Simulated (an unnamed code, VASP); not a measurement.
**Cross-check of Pd between VASP and the unnamed code**

Aim: how closely do two programs agree when they are given the same cell, functional and k mesh? The cell is taken from a series of runs on this material, whose earlier steps may have relaxed, scaled, displaced or heated it; both programs get it as it stands.

Calculated with the unnamed code; plane waves, with VASP 6.6.1 beside it; PBEsol.

## 1. The starting structure

The cell holds 5 atoms: 5 Pd. Cell: a = 2.671 Å, b = 2.671 Å, c = 39.360 Å, α = 90.0°, β = 90.0°, γ = 90.0°. It derives from Pd. Vacuum lies along c.

## 2. VASP: zone-centre phonons, PBEsol

Second derivatives magnify differences that forces hide, and they need a tight electronic threshold.

Lines of VASP's logs that name or quote its potential files are left out.

Input file INCAR:

```
SYSTEM = Pd
PREC = Accurate
ENCUT = 500
EDIFF = 1E-08
NELM = 120
ISMEAR = 1
SIGMA = 0.2
LREAL = .FALSE.
ALGO = Normal
GGA = PS
NBANDS = 31
LASPH = .TRUE.
LORBIT = 11
LWAVE = .FALSE.
LCHARG = .FALSE.
ISIF = 2
IBRION = 8
GGA_COMPAT = .FALSE.
NELMDL = -8
KPAR = 2
```

Input file POSCAR:

```
Pd
1.0
    1.8887261880      1.8887261880      0.0000000000
   -1.8887261880      1.8887261880      0.0000000000
    0.0000000000      0.0000000000     39.3599808800
Pd
5
Direct
    0.0000000000      0.0000000000      0.1626766328
    0.5000000000      0.5000000000      0.2129516014
    0.0000000000      0.0000000000      0.2639737054
    0.5000000000      0.5000000000      0.3149958094
    0.0000000000      0.0000000000      0.3652707781
```

Input file KPOINTS:

```
Automatic mesh
0
Gamma
16 16 1
0 0 0
```

PAW data sets: Pd (PBE family, release 64).

Started as:

```console
$ mpirun -np 2 vasp_std
```

Numbers of over 12 decimals in the logs are rounded to 6 here.

What it wrote:

```text
[banner, memory and clock lines left out]
running    2 mpi-ranks, on    1 nodes
 distrk:  each k-point on    1 cores,    2 groups
 distr:  one band on    1 cores,    1 groups

 POSCAR found type information on POSCAR Pd
 POSCAR found :  1 types and       5 ions
|                                                                             |
|               ----> ADVICE to this user running VASP <----                  |
|                                                                             |
|     You enforced a specific xc type in the INCAR file but a different       |
|     [... a line on the potential file left out ...]
|     I HOPE YOU KNOW WHAT YOU ARE DOING!                                     |
|                                                                             |

 LDA part: xc-table for (Slater+PW92), standard interpolation
 POSCAR, INCAR and KPOINTS ok, starting setup
 FFT: planning ... GRIDC
 FFT: planning ... GRID_SOFT
 FFT: planning ... GRID
 WAVECAR not read
 entering main loop
       N       E                     dE             d eps       ncg     rms          rms(c)
DAV:   1     0.333418755686E+03    0.33342E+03   -0.20730E+04  2814   0.127E+03
DAV:   2    -0.133309123175E+02   -0.34675E+03   -0.33032E+03  3630   0.277E+02
DAV:   3    -0.293720176691E+02   -0.16041E+02   -0.14776E+02  3220   0.602E+01
DAV:   4    -0.298198992139E+02   -0.44788E+00   -0.42917E+00  3513   0.998E+00
DAV:   5    -0.298338200793E+02   -0.13921E-01   -0.13849E-01  3474   0.153E+00
DAV:   6    -0.298343541807E+02   -0.53410E-03   -0.53348E-03  3866   0.284E-01
DAV:   7    -0.298343747616E+02   -0.20581E-04   -0.20578E-04  3621   0.494E-02
DAV:   8    -0.298343758281E+02   -0.10666E-05   -0.10667E-05  3745   0.986E-03    0.183E+01
DAV:   9    -0.282207328979E+02    0.16136E+01   -0.51905E+00  2930   0.159E+01    0.839E+00
DAV:  10    -0.287704853239E+02   -0.54975E+00   -0.23259E+00  2984   0.139E+01    0.850E+00
DAV:  11    -0.286865309142E+02    0.83954E-01   -0.96581E+00  3000   0.237E+01    0.765E+00
DAV:  12    -0.285996989485E+02    0.86832E-01   -0.19957E+00  3091   0.146E+01    0.592E+00
DAV:  13    -0.282568728302E+02    0.34283E+00   -0.97435E-01  3003   0.113E+01    0.375E+00
DAV:  14    -0.280847758912E+02    0.17210E+00   -0.29141E-01  3029   0.594E+00    0.690E-01
[...]
DAV:  31    -0.280827123757E+02   -0.97711E-06   -0.24182E-08  2050   0.703E-04    0.449E-04
DAV:  32    -0.280827126141E+02   -0.23835E-06   -0.30157E-09  2104   0.288E-04    0.304E-04
DAV:  33    -0.280827129155E+02   -0.30146E-06   -0.45758E-09  2014   0.314E-04    0.117E-04
DAV:  34    -0.280827130846E+02   -0.16912E-06   -0.19286E-09  2025   0.143E-04    0.110E-04
DAV:  35    -0.280827131389E+02   -0.54300E-07   -0.39713E-10  1914   0.692E-05    0.705E-05
DAV:  36    -0.280827131914E+02   -0.52500E-07   -0.15776E-10  1934   0.562E-05    0.230E-05
DAV:  37    -0.280827132058E+02   -0.14378E-07    0.64668E-11  1892   0.437E-05    0.132E-05
DAV:  38    -0.280827132140E+02   -0.81754E-08    0.10839E-10  1731   0.232E-05
   1 F= -.28082713E+02 E0= -.28075775E+02  d E =-.208157E-01
 Linear response reoptimize wavefunctions to high precision
DAV:   1    -0.280827132171E+02   -0.30650E-08    0.13017E-10  1836   0.213E-05
DAV:   2    -0.280827132171E+02   -0.29104E-10    0.14230E-10  1822   0.647E-06
 Linear response DOF=           6
 Linear response progress:
  Degree of freedom:   1/  6
[...]
RMM:  14    -0.241147387878E+00    0.10888E-06   -0.25583E-08  7271   0.288E-05    0.339E-05
RMM:  15    -0.241147394596E+00   -0.67176E-08   -0.14000E-08  7332   0.134E-05    0.135E-05
 first order change of Fermi-energy   0.92489E-03
 force on displaced ion       1 direction 1 :  -2.205   0.000   0.006
 Linear response progress:
  Degree of freedom:   2/  6
       N       E                     dE             d eps       ncg     rms          rms(c)
RMM:   1    -0.307922861688E+00   -0.30792E+00   -0.25508E-01  4491   0.290E+00
RMM:   2    -0.305573485500E+00    0.23494E-02   -0.43909E-03  4208   0.403E-01    0.246E-01
RMM:   3    -0.368017108716E+00   -0.62444E-01   -0.72634E-03  4477   0.413E-01    0.280E+00
RMM:   4    -0.307528507473E+00    0.60489E-01   -0.41182E-03  4424   0.301E-01    0.431E-01
RMM:   5    -0.307423697700E+00    0.10481E-03   -0.15397E-03  4347   0.203E-01    0.509E-01
RMM:   6    -0.306502102726E+00    0.92159E-03   -0.11643E-03  4334   0.177E-01    0.291E-01
RMM:   7    -0.306030578113E+00    0.47152E-03   -0.61315E-04  4284   0.128E-01    0.118E-01
RMM:   8    -0.305922146214E+00    0.10843E-03   -0.37191E-05  4310   0.314E-02    0.400E-02
RMM:   9    -0.305887089702E+00    0.35057E-04   -0.17887E-05  4346   0.226E-02    0.241E-02
RMM:  10    -0.305821568241E+00    0.65521E-04   -0.23950E-06  4349   0.822E-03    0.621E-03
RMM:  11    -0.305813512602E+00    0.80556E-05   -0.19189E-07  4372   0.213E-03    0.169E-03
RMM:  12    -0.305813103688E+00    0.40891E-06   -0.13957E-07  4446   0.712E-04    0.613E-04
RMM:  13    -0.305814769946E+00   -0.16663E-05   -0.33920E-07  4529   0.402E-04    0.682E-04
RMM:  14    -0.305816775276E+00   -0.20053E-05   -0.56448E-07  4604   0.314E-04    0.412E-04
RMM:  15    -0.305819299867E+00   -0.25246E-05   -0.52873E-07  4771   0.344E-04    0.118E-04
[...]
RMM:   8    -0.240688287714E+00    0.26865E-04   -0.78926E-06  7088   0.142E-02    0.954E-03
RMM:   9    -0.240673458657E+00    0.14829E-04   -0.17211E-06  6960   0.706E-03    0.252E-03
RMM:  10    -0.240670801638E+00    0.26570E-05   -0.15722E-07  7019   0.230E-03    0.152E-03
RMM:  11    -0.240664750307E+00    0.60513E-05   -0.12087E-07  7069   0.106E-03    0.116E-03
RMM:  12    -0.240660847700E+00    0.39026E-05   -0.17546E-07  7056   0.299E-04    0.171E-04
RMM:  13    -0.240660503243E+00    0.34446E-06   -0.38104E-07  7126   0.929E-05    0.414E-05
RMM:  14    -0.240660362972E+00    0.14027E-06   -0.64179E-08  7237   0.300E-05    0.350E-05
RMM:  15    -0.240660343840E+00    0.19132E-07   -0.53085E-08  7295   0.986E-06    0.111E-05
RMM:  16    -0.240660344379E+00   -0.53928E-09   -0.80399E-09  7069   0.463E-06    0.134E-06
 first order change of Fermi-energy  -0.20435E-04
 force on displaced ion       2 direction 1 :  -4.589   0.000   0.003
 Linear response progress:
  Degree of freedom:   4/  6
       N       E                     dE             d eps       ncg     rms          rms(c)
RMM:   1    -0.307223716366E+00   -0.30722E+00   -0.25316E-01  4702   0.296E+00
RMM:   2    -0.301063901844E+00    0.61598E-02   -0.39826E-03  4200   0.403E-01    0.208E-01
RMM:   3    -0.303860228732E+00   -0.27963E-02   -0.60881E-04  4292   0.131E-01    0.607E-01
RMM:   4    -0.301275388732E+00    0.25848E-02   -0.28477E-04  4321   0.799E-02    0.164E-01
RMM:   5    -0.303085732056E+00   -0.18103E-02   -0.13641E-03  4760   0.182E-01    0.463E-01
RMM:   6    -0.301474304555E+00    0.16114E-02   -0.12174E-03  4789   0.178E-01    0.105E-01
RMM:   7    -0.301430040716E+00    0.44264E-04   -0.12081E-04  4268   0.568E-02    0.179E-02
RMM:   8    -0.301375880564E+00    0.54160E-04   -0.33125E-06  4246   0.920E-03    0.194E-02
RMM:   9    -0.301328948128E+00    0.46932E-04   -0.21483E-06  4358   0.755E-03    0.469E-03
RMM:  10    -0.301327435321E+00    0.15128E-05   -0.36568E-07  4327   0.287E-03    0.390E-03
RMM:  11    -0.301325004523E+00    0.24308E-05   -0.33639E-07  4374   0.169E-03    0.466E-04
RMM:  12    -0.301322540238E+00    0.24643E-05   -0.71086E-07  4431   0.328E-04    0.378E-04
RMM:  13    -0.301321381930E+00    0.11583E-05   -0.55172E-07  4476   0.154E-04    0.109E-04
RMM:  14    -0.301321437658E+00   -0.55728E-07   -0.42873E-07  4550   0.506E-05    0.559E-05
RMM:  15    -0.301321540591E+00   -0.10293E-06   -0.15047E-07  4654   0.522E-05    0.402E-05
RMM:  16    -0.301321517952E+00    0.22639E-07   -0.22505E-07  4721   0.343E-05    0.223E-05
RMM:  17    -0.301321495181E+00    0.22771E-07   -0.10163E-07  4798   0.377E-05    0.466E-06
RMM:  18    -0.301321500159E+00   -0.49786E-08   -0.12905E-07  4655   0.150E-05    0.110E-05
RMM:  19    -0.301321495384E+00    0.47752E-08   -0.28792E-08  4592   0.117E-05    0.578E-06
 first order change of Fermi-energy  -0.10565E-01
 force on displaced ion       2 direction 3 :  -0.000   0.000 -10.485
 Linear response progress:
  Degree of freedom:   5/  6
       N       E                     dE             d eps       ncg     rms          rms(c)
RMM:   1    -0.243318829951E+00   -0.24332E+00   -0.24321E-01  7471   0.268E+00
RMM:   2    -0.240932577928E+00    0.23863E-02   -0.32511E-03  6811   0.346E-01    0.109E-01
RMM:   3    -0.240628465208E+00    0.30411E-03   -0.26852E-04  6656   0.812E-02    0.579E-02
RMM:   4    -0.240518289762E+00    0.11018E-03   -0.38054E-04  6954   0.831E-02    0.161E-02
RMM:   5    -0.240489337993E+00    0.28952E-04   -0.15459E-05  6894   0.215E-02    0.377E-02
RMM:   6    -0.240433419137E+00    0.55919E-04   -0.12076E-05  6936   0.177E-02    0.731E-03
RMM:   7    -0.240420792934E+00    0.12626E-04   -0.30824E-06  6871   0.884E-03    0.639E-03
RMM:   8    -0.240418389217E+00    0.24037E-05   -0.81784E-07  6873   0.460E-03    0.812E-04
RMM:   9    -0.240408867584E+00    0.95216E-05   -0.41047E-08  6877   0.768E-04    0.306E-04
RMM:  10    -0.240405684880E+00    0.31827E-05    0.40292E-09  7028   0.314E-04    0.654E-05
RMM:  11    -0.240405074528E+00    0.61035E-06    0.15638E-08  7085   0.803E-05    0.221E-05
RMM:  12    -0.240404852161E+00    0.22237E-06   -0.36802E-08  7174   0.224E-05    0.659E-06
RMM:  13    -0.240404818233E+00    0.33928E-07   -0.12472E-08  7176   0.991E-06    0.298E-06
RMM:  14    -0.240404839025E+00   -0.20791E-07   -0.70311E-09  6443   0.408E-06    0.138E-06
RMM:  15    -0.240404846479E+00   -0.74543E-08   -0.60783E-09  3475   0.254E-06    0.636E-07
 first order change of Fermi-energy  -0.36129E-03
 force on displaced ion       3 direction 1 :  -4.239   0.000   0.000
 Linear response progress:
  Degree of freedom:   6/  6
       N       E                     dE             d eps       ncg     rms          rms(c)
RMM:   1    -0.305341802162E+00   -0.30534E+00   -0.22499E-01  4975   0.281E+00
RMM:   2    -0.301543359330E+00    0.37984E-02   -0.37842E-03  4205   0.383E-01    0.198E-01
RMM:   3    -0.303369147477E+00   -0.18258E-02   -0.42660E-04  4272   0.102E-01    0.501E-01
RMM:   4    -0.301674136621E+00    0.16950E-02   -0.10031E-04  4281   0.473E-02    0.149E-01
RMM:   5    -0.302066359161E+00   -0.39222E-03   -0.47186E-04  5054   0.113E-01    0.121E-01
RMM:   6    -0.301900203336E+00    0.16616E-03   -0.14505E-04  4335   0.605E-02    0.310E-02
RMM:   7    -0.301839132950E+00    0.61070E-04   -0.69989E-06  4266   0.126E-02    0.404E-02
RMM:   8    -0.301785460088E+00    0.53673E-04   -0.21547E-06  4258   0.721E-03    0.799E-03
RMM:   9    -0.301779369300E+00    0.60908E-05   -0.15851E-07  4339   0.234E-03    0.130E-03
RMM:  10    -0.301778766871E+00    0.60243E-06    0.10052E-07  4363   0.646E-04    0.570E-04
RMM:  11    -0.301776568959E+00    0.21979E-05    0.47019E-07  4424   0.307E-04    0.418E-04
RMM:  12    -0.301774825868E+00    0.17431E-05    0.46016E-07  4446   0.209E-04    0.433E-04
RMM:  13    -0.301774213107E+00    0.61276E-06    0.29271E-07  4423   0.176E-04    0.239E-04
RMM:  14    -0.301774325110E+00   -0.11200E-06    0.17839E-07  4402   0.494E-05    0.210E-05
RMM:  15    -0.301774363820E+00   -0.38709E-07    0.90819E-08  4478   0.231E-05    0.236E-05
RMM:  16    -0.301774349098E+00    0.14721E-07    0.26303E-08  4541   0.138E-05    0.972E-06
RMM:  17    -0.301774332453E+00    0.16645E-07    0.33410E-09  4595   0.120E-05    0.553E-06
RMM:  18    -0.301774336721E+00   -0.42682E-08    0.13983E-08  4603   0.111E-05    0.197E-06
 first order change of Fermi-energy  -0.20711E-03
 force on displaced ion       3 direction 3 :   0.000   0.000 -10.350
 Linear response finished
```

(Continued in part 2 of 3.)

[Lines on the potential files, build, host, timing and source positions are cut from VASP's logs without a mark.]

[Logs are printed without paths, hosts, clocks, repeated set-up lines and the standing remarks that a program may print on its own settings, such as how far it seeks lower states.]

[Hosts, paths, dates, database ids (printed as entryN), source tags and the programs' standing remarks are cut or masked in the printed files.]

[VASP runs that did not converge can be left out without a line of their own.]
